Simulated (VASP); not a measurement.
VASP runs on Sb (a7) share one base input (PBE GGA, plane waves, VASP's PBE PAW potentials (set 64)) and change the settings named in each case.

### KPOINTS
```
Automatic mesh
0
G
 9 9 10
```

### INCAR
```
SYSTEM = Sb
PREC = Accurate
ENCUT = 400
EDIFF = 1E-6
NELM = 100
ALGO = Normal
LREAL = .FALSE.
LASPH = .TRUE.
ISMEAR = 1
SIGMA = 0.1
GGA = PE
LMAXMIX = 4
LWAVE = .FALSE.
LCHARG = .FALSE.
ISIF = 2
```

POSCAR:
```
Sb
1
    3.9742660000    -2.1258700000     0.0000000000
    3.9742660000     2.1258700000     0.0000000000
    2.7957250000     0.0000000000     3.4710010000
Sb
2
Direct
  0.2335000000   0.2335000000   0.2335000000
  0.7724790000   0.7724790000   0.7665000000
```

POTCAR, in this order: Sb (PBE.64 set). Program: vasp_std.

| change | E(σ→0) (eV/atom) | largest force (eV/Å) |
|---|---|---|
| base run | -4.0890 | 0.656 |
| ENCUT = 520, POTCAR Sb_d_GW (PBE.64 set) | -4.1084 | (withheld) |
| ENCUT = 520, POTCAR Sb_GW (PBE.64 set) | -4.1015 | (withheld) |
| ENCUT = 520 | -4.0891 | 0.656 |
| ENCUT = 800 | -4.0892 | 0.655 |

Complete the blanks.

- ENCUT = 520, POTCAR Sb_d_GW (PBE.64 set), largest force (eV/Å): 0.601
- ENCUT = 520, POTCAR Sb_GW (PBE.64 set), largest force (eV/Å): 0.643

Energies of different potentials or functionals have different zeros. Unless said otherwise, spin-orbit coupling is left out, though it shifts the bands of the heavy elements here.

Left out are runs that ran out of time, are held back, or changed the cell or the kind of run, fixed moments of cells without a moment, rows past the twelfth, gaps on odd meshes, pressures of charged cells and columns that move by less than the noise.

The crystal is Sb in a distorted A7 structure. The cell is strained (two vectors are 4.507 Å long and the third 4.457 Å, where A7 has three equal ones), and the second atom is shifted slightly off the ideal site (0.7665, 0.7665, 0.7665). The symmetry is thus only C2/m. Cell and atoms were held there and not relaxed, so the forces are those of a distorted crystal.
